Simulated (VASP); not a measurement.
# GaF (P4/mmm) in VASP: further runs, part 2 of 2

VASP 6.6.1. Earlier steps stand in the parts before.

### Step 3. Relaxation of cell and atoms, RPBE+D3

Contents of INCAR:

```
SYSTEM = GaF
ALGO     = Normal         ! electronic algorithm
EDIFF    = 1E-6           ! SCF threshold, eV
EDIFFG   = -0.01          ! ionic threshold
ENCUT    = 600            ! plane-wave cutoff, eV
GGA      = RP             ! functional
IBRION   = 2              ! ionic algorithm
ISIF     = 3              ! what is computed and relaxed
ISMEAR   = -1             ! smearing method
IVDW     = 11             ! dispersion correction
LASPH    = .True.         ! aspherical terms in the spheres
LCHARG   = .False.        ! write CHGCAR
LREAL    = .False.        ! projectors in reciprocal space
LWAVE    = .False.        ! write WAVECAR
NELM     = 100            ! most SCF steps
NSW      = 40             ! ionic steps
PREC     = Accurate       ! precision mode
SIGMA    = 0.05           ! smearing width, eV
```

Contents of KPOINTS:

```
k-points
0
Gamma
  9 9 7
  0 0 0
```

Contents of POSCAR:

```
GaF
1.0
    2.8876551000      0.0000000000      0.0000000000
    0.0000000000      2.8876551000      0.0000000000
    0.0000000000      0.0000000000      3.9161309000
Ga F
1 1
Direct
    0.0000000000      0.0000000000      0.0000000000
    0.5000000000      0.5000000000      0.5000000000
```

Potentials or basis: VASP PAW PBE potentials, release 64 (Ga_d, F).

Run with:

```
> cat potpaw_PBE.64/Ga_d/POTCAR potpaw_PBE.64/F/POTCAR > POTCAR
> mpirun -np 1 vasp_std > vasp.out
```

OUTCAR:

```text
SYSTEM = GaF
   EDIFF = 1E-6
   EDIFFG = -0.01
   ENCUT = 600
   GGA = RP
   IBRION = 2
   ISIF = 3
   ISMEAR = -1
   IVDW = 11
   LASPH = .True.
   LREAL = .False.
   NELM = 100
   NSW = 40
   PREC = Accurate
 IVDW          = 11

 ion  position               nearest neighbor table
   1  0.000  0.000  0.000-
   2  0.500  0.500  0.500-

  LATTYP: Found a simple tetragonal cell.
 ALAT       =     2.8876551000
 C/A-ratio  =     1.3561629642

  Lattice vectors:

 A1 = (   2.8876551000,   0.0000000000,   0.0000000000)
 A2 = (   0.0000000000,   2.8876551000,   0.0000000000)
 A3 = (   0.0000000000,   0.0000000000,   3.9161309000)

Analysis of symmetry for initial positions (statically):
[... 713 lines left out ...]

 number of electron      19.9999995 magnetization

------------------------ aborting loop because EDIFF is reached ----------------------------------------
[... 75 lines left out ...]
--------------------------------------- Ionic step       19  -------------------------------------------

 number of electron      19.9999995 magnetization

 Free energy of the ion-electron system (eV)
  ---------------------------------------------------
  ext. energy  EPLUGINS =         0.00000000
  ---------------------------------------------------
  free energy    TOTEN  =        -6.80329813 eV

  energy without entropy =       -6.80329813  energy(sigma->0) =       -6.80329813

 E-fermi :   1.2604     XC(G=0):  -8.8885

 val. band max:        0.1743045744   @ k =   0.4444   0.0000   0.0000
 cond. band min:       2.2175705751   @ k =   0.4444   0.0000   0.0000
 fundamental gap:      2.0432660007
 Fermi energy:         1.2603620326

 k-point     1 :       0.0000    0.0000    0.0000
  band No.  band energies     occupation
      1     -20.1247      2.00000
      2     -13.0989      2.00000
      3     -13.0950      2.00000
      4     -12.9964      2.00000
      5     -12.9964      2.00000
      6     -12.9956      2.00000
      7      -4.2924      2.00000
      8      -1.3974      2.00000
      9      -1.3490      2.00000
     10      -1.3490      2.00000
     11       8.4927      0.00000
     12       8.6591      0.00000
     13       8.6591      0.00000
     14      10.8367      0.00000
[... 424 lines left out ...]
  FREE ENERGIE OF THE ION-ELECTRON SYSTEM (eV)
  ---------------------------------------------------
  free  energy   TOTEN  =        -7.4656316973 eV

  energy  without entropy=       -7.4656316972  energy(sigma->0) =       -7.46563170

 reached required accuracy - stopping structural energy minimisation
```

OSZICAR:

```text
N       E                     dE             d eps       ncg     rms          rms(c)
DAV:   1     0.141291619419E+03    0.14129E+03   -0.11956E+04  1750   0.254E+03
DAV:   2     0.465100732213E+01   -0.13664E+03   -0.13025E+03  1916   0.432E+02
DAV:   3    -0.772499329171E+01   -0.12376E+02   -0.12336E+02  1872   0.110E+02
DAV:   4    -0.793199594037E+01   -0.20700E+00   -0.20695E+00  2054   0.155E+01
[... 180 lines left out ...]
DAV:   2    -0.680401664277E+01    0.35369E-02   -0.16283E-02  1686   0.136E+00    0.155E-01
DAV:   3    -0.680350343588E+01    0.51321E-03   -0.14476E-03  1908   0.408E-01    0.834E-02
DAV:   4    -0.680331426963E+01    0.18917E-03   -0.18264E-04  1952   0.183E-01    0.181E-02
DAV:   5    -0.680329840607E+01    0.15864E-04   -0.32304E-05  2094   0.817E-02    0.509E-03
DAV:   6    -0.680329812899E+01    0.27707E-06   -0.20321E-06  1254   0.126E-02
  19 F= -.74656317E+01 E0= -.74656317E+01  d E =-.317980E-04
```

CONTCAR:

```text
GaF
   1.00000000000000
     3.3537474469599857    0.0000000000000000   -0.0000000000000000
     0.0000000000000000    3.3537474469599857    0.0000000000000000
    -0.0000000000000000    0.0000000000000000    3.3877116513984418
  Ga              F
     1     1
Direct
     0.0000000000000000    0.0000000000000000    0.0000000000000000
     0.5000000000000000    0.5000000000000000    0.5000000000000000

  0.00000000E+00  0.00000000E+00  0.00000000E+00
  0.00000000E+00  0.00000000E+00  0.00000000E+00
```

Run time: 1.8 min. Hardware: 1 thread of Intel Xeon 6975P-C (Granite Rapids), shared host; peak memory 0.19 GiB.

What came out:

```
Free energy                            : -7.4656 eV
Relaxed volume                         : 19.05 Å³/atom
Relaxed cell                           : a = 3.354 Å, b = 3.354 Å, c = 3.388 Å, α = 90.00°, β = 90.00°, γ = 90.00°
Space group after relaxing (to 0.05 Å) : Pm-3m (No. 221)
Energy gained by relaxing              : 220.4 meV/atom
Ionic steps                            : 19
Pressure after relaxing                : 0.0 GPa
Band gap on the k mesh                 : 2.04 eV, direct
Dispersion energy per atom             : -0.331 eV
```

The path:
| step | energy change (eV) | largest force (eV/Å) | pressure (GPa) | volume (Å³) |
| --- | --- | --- | --- | --- |
| 1 | 0.0000 | 0.0000 | -1.11 | 32.65 |
| 2 | -0.1044 | 0.0000 | 0.89 | 32.07 |
| 3 | -0.1671 | 0.0000 | 3.23 | 31.24 |
| 4 | -0.1312 | 0.0000 | 6.97 | 29.13 |
| 5 | -0.1707 | 0.0000 | 5.16 | 30.23 |
| 6 | -0.3245 | 0.0000 | 5.64 | 33.01 |
| 7 | -0.0975 | 0.0000 | -6.20 | 41.76 |
| 8 | -0.3409 | 0.0000 | 1.51 | 34.95 |
| 9 | -0.3789 | 0.0000 | 6.00 | 36.02 |
| 10 | -0.4119 | 0.0000 | -2.65 | 39.18 |
| 11 | -0.4355 | 0.0000 | 1.69 | 37.84 |
| 12 | -0.4000 | 0.0000 | -4.98 | 40.12 |
| 13 | -0.4371 | 0.0000 | -0.02 | 38.18 |
| 14 | -0.4371 | 0.0000 | 0.16 | 38.16 |
| 15 | -0.4371 | 0.0000 | 0.05 | 38.17 |
| 16 | -0.4398 | 0.0000 | 0.12 | 38.11 |
| 17 | -0.4408 | 0.0000 | 0.23 | 38.05 |
| 18 | -0.4404 | 0.0000 | -0.77 | 38.26 |
| 19 | -0.4408 | 0.0000 | 0.02 | 38.10 |

Final structure:
```yaml
crystal:
  lattice:
    - [3.35375, 0.00000, 0.00000]
    - [0.00000, 3.35375, 0.00000]
    - [0.00000, 0.00000, 3.38771]
  atoms:
    - { symbol: Ga, position: [0.00000, 0.00000, 0.00000] }
    - { symbol: F, position: [0.50000, 0.50000, 0.50000] }
```

Caveat: the volume moved by over 15 % at a fixed basis, so the end points are rough; the PAW data sets were made with another functional, which shifts forces and pressure a little; an odd mesh through Γ misses points on the zone boundary, where band edges often lie. As with any semilocal functional, this RPBE gap is likely too small.

### Step 4. Relaxation of cell and atoms, RPBE+D3(BJ)

INCAR, as its differences from that of step 3:

```diff
@@ -9,3 +9,3 @@
 ISMEAR   = -1             ! smearing method
-IVDW     = 11             ! dispersion correction
+IVDW     = 12             ! dispersion correction
 LASPH    = .True.         ! aspherical terms in the spheres
```

KPOINTS is that of step 3.

POSCAR is that of step 3.

Run with:

```
> cat potpaw_PBE.64/Ga_d/POTCAR potpaw_PBE.64/F/POTCAR > POTCAR
> mpirun -np 1 vasp_std > vasp.out
```

Run time: 86 s. Hardware: 1 thread of Intel Xeon 6975P-C (Granite Rapids), shared host; peak memory 0.19 GiB.

It converged, with:

```
Free energy                            : -8.1869 eV
Relaxed volume                         : 13.87 Å³/atom
Relaxed cell                           : a = 3.025 Å, b = 3.025 Å, c = 3.032 Å, α = 90.00°, β = 90.00°, γ = 90.00°
Space group after relaxing (to 0.05 Å) : Pm-3m (No. 221)
Energy gained by relaxing              : 159.5 meV/atom
Ionic steps                            : 13
Pressure after relaxing                : 0.0 GPa
Band gap on the k mesh                 : 0.77 eV, indirect (least direct gap 1.74 eV)
Dispersion energy per atom             : -0.755 eV
```

Step by step:
| step | energy change (eV) | largest force (eV/Å) | pressure (GPa) | volume (Å³) |
| --- | --- | --- | --- | --- |
| 1 | 0.0000 | 0.0000 | -7.41 | 32.65 |
| 2 | -0.2174 | 0.0000 | -4.24 | 29.17 |
| 3 | -0.2853 | 0.0000 | 1.41 | 26.58 |
| 4 | -0.2852 | 0.0000 | 1.03 | 26.70 |
| 5 | -0.2930 | 0.0000 | 0.38 | 27.07 |
| 6 | -0.3041 | 0.0000 | -1.42 | 28.15 |
| 7 | -0.3107 | 0.0000 | -0.74 | 27.91 |
| 8 | -0.3156 | 0.0000 | 0.23 | 27.57 |
| 9 | -0.3128 | 0.0000 | 2.31 | 26.86 |
| 10 | -0.3165 | 0.0000 | 0.96 | 27.31 |
| 11 | -0.3186 | 0.0000 | 0.38 | 27.59 |
| 12 | -0.3189 | 0.0000 | -0.11 | 27.80 |
| 13 | -0.3190 | 0.0000 | 0.01 | 27.74 |

Final structure:
```
Ga F
1.0
     3.02475    0.00000    0.00000
     0.00000    3.02475    0.00000
     0.00000    0.00000    3.03185
Ga F
1 1
Direct
  0.00000 0.00000 0.00000
  0.50000 0.50000 0.50000
```

Levels at points of the mesh, in eV from the valence-band top:
```tsv
k point	band 6	band 7	band 8	band 9	band 10	band 11	band 12	band 13	band 14
(0.00, 0.00, 0.00)	-14.15	-6.32	-4.05	-4.03	-4.03	9.28	9.33	9.33	10.06
```

Caveat: the volume moved by over 15 % at a fixed basis, so the end points are rough; the PAW data sets were made with another functional, which shifts forces and pressure a little; an odd mesh through Γ misses points on the zone boundary, where band edges often lie.

### Step 5. Relaxation of cell and atoms, RPBE+D4

INCAR, as its differences from that of step 4:

```diff
@@ -9,3 +9,3 @@
 ISMEAR   = -1             ! smearing method
-IVDW     = 12             ! dispersion correction
+IVDW     = 13             ! dispersion correction
 LASPH    = .True.         ! aspherical terms in the spheres
```

KPOINTS is that of step 4.

POSCAR is that of step 4.

Run with:

```
> cat potpaw_PBE.64/Ga_d/POTCAR potpaw_PBE.64/F/POTCAR > POTCAR
> mpirun -np 1 vasp_std > vasp.out
```

Wall time 1.9 min (1 thread of Intel Xeon 6975P-C (Granite Rapids), shared host); peak memory 0.18 GiB.

The run converged. Its results:

```yaml
Free_energy: -8.1258 eV
Relaxed_volume: 17.32 Å³/atom
Relaxed_cell: a = 3.257 Å, b = 3.257 Å, c = 3.266 Å, α = 90.00°, β = 90.00°, γ = 90.00°
Space_group_after_relaxing_to_0.05_Å: Pm-3m (No. 221)
Energy_gained_by_relaxing: 287.7 meV/atom
Ionic_steps: 23
Pressure_after_relaxing: 0.0 GPa
Band_gap_on_the_k_mesh: 1.73 eV, indirect (least direct gap 1.94 eV)
Dispersion_energy_per_atom: -0.636 eV
```

The path:
| step | energy change (eV) | largest force (eV/Å) | pressure (GPa) | volume (Å³) |
| --- | --- | --- | --- | --- |
| 1 | 0.0000 | 0.0000 | -5.69 | 32.65 |
| 2 | -0.1863 | 0.0000 | -0.76 | 29.93 |
| 3 | -0.2101 | 0.0000 | 1.96 | 28.92 |
| 4 | -0.2115 | 0.0000 | 2.89 | 28.60 |
| 5 | -0.2400 | 0.0000 | 1.51 | 29.47 |
| 6 | -0.2700 | 0.0000 | -0.82 | 31.54 |
| 7 | -0.2748 | 0.0000 | 0.99 | 32.05 |
| 8 | -0.3755 | 0.0000 | 30.62 | 33.07 |
| 9 | -0.5498 | 0.0000 | -2.08 | 35.06 |
| 10 | -0.5594 | 0.0000 | 0.54 | 34.76 |
| 11 | -0.5624 | 0.0000 | 4.48 | 34.48 |
| 12 | -0.5284 | 0.0000 | -6.49 | 35.93 |
| 13 | -0.5646 | 0.0000 | 0.17 | 34.73 |
| 14 | -0.5647 | 0.0000 | 0.70 | 34.70 |
| 15 | -0.5681 | 0.0000 | 0.93 | 34.65 |
| 16 | -0.5732 | 0.0000 | 2.67 | 34.49 |
| 17 | -0.5752 | 0.0000 | -0.38 | 34.68 |
| 18 | -0.5752 | 0.0000 | -0.40 | 34.68 |
| 19 | -0.5752 | 0.0000 | -0.31 | 34.67 |
| 20 | -0.5753 | 0.0000 | -0.23 | 34.67 |
| 21 | -0.5754 | 0.0000 | -0.11 | 34.66 |
| 22 | -0.5753 | 0.0000 | 0.34 | 34.63 |
| 23 | -0.5755 | 0.0000 | 0.02 | 34.65 |

Final structure:
```
Ga F
1.0
     3.25701    0.00000    0.00000
     0.00000    3.25701    0.00000
     0.00000    0.00000    3.26619
Ga F
1 1
Direct
  0.00000 0.00000 0.00000
  0.50000 0.50000 0.50000
```

Levels at points of the mesh, in eV from the valence-band top:
```csv
k point,band 6,band 7,band 8,band 9,band 10,band 11,band 12,band 13,band 14
"(0.00, 0.00, 0.00)",-13.35,-4.92,-2.17,-2.16,-2.16,8.70,8.75,8.75,10.60
```

Caveat: the PAW data sets were made with another functional, which shifts forces and pressure a little; an odd mesh through Γ misses points on the zone boundary, where band edges often lie.

### Step 6. Overview

```csv
level,gap on the mesh (eV),pressure (GPa),relaxed volume (Å³/atom)
RPBE,1.60,0.0,16.89
RPBE+D3,2.04,0.0,19.05
RPBE+D3(BJ),0.77,0.0,13.87
RPBE+D4,1.73,0.0,17.32
```

Alike in all rows: task relaxation of cell and atoms; potentials or basis VASP PAW PBE potentials, release 64 (Ga_d, F); no spin polarisation; cell relaxed; k mesh 9 × 9 × 7; cutoff (eV) 600; smearing fermi-dirac 0.05 eV.

Caveats: the PAW data sets were made with another functional, which shifts forces and pressure a little; an odd mesh through Γ misses points on the zone boundary, where band edges often lie; the volume moved by over 15 % at a fixed basis, so the end points are rough (some runs).

Absolute energies hang on the potentials; compare differences alone.
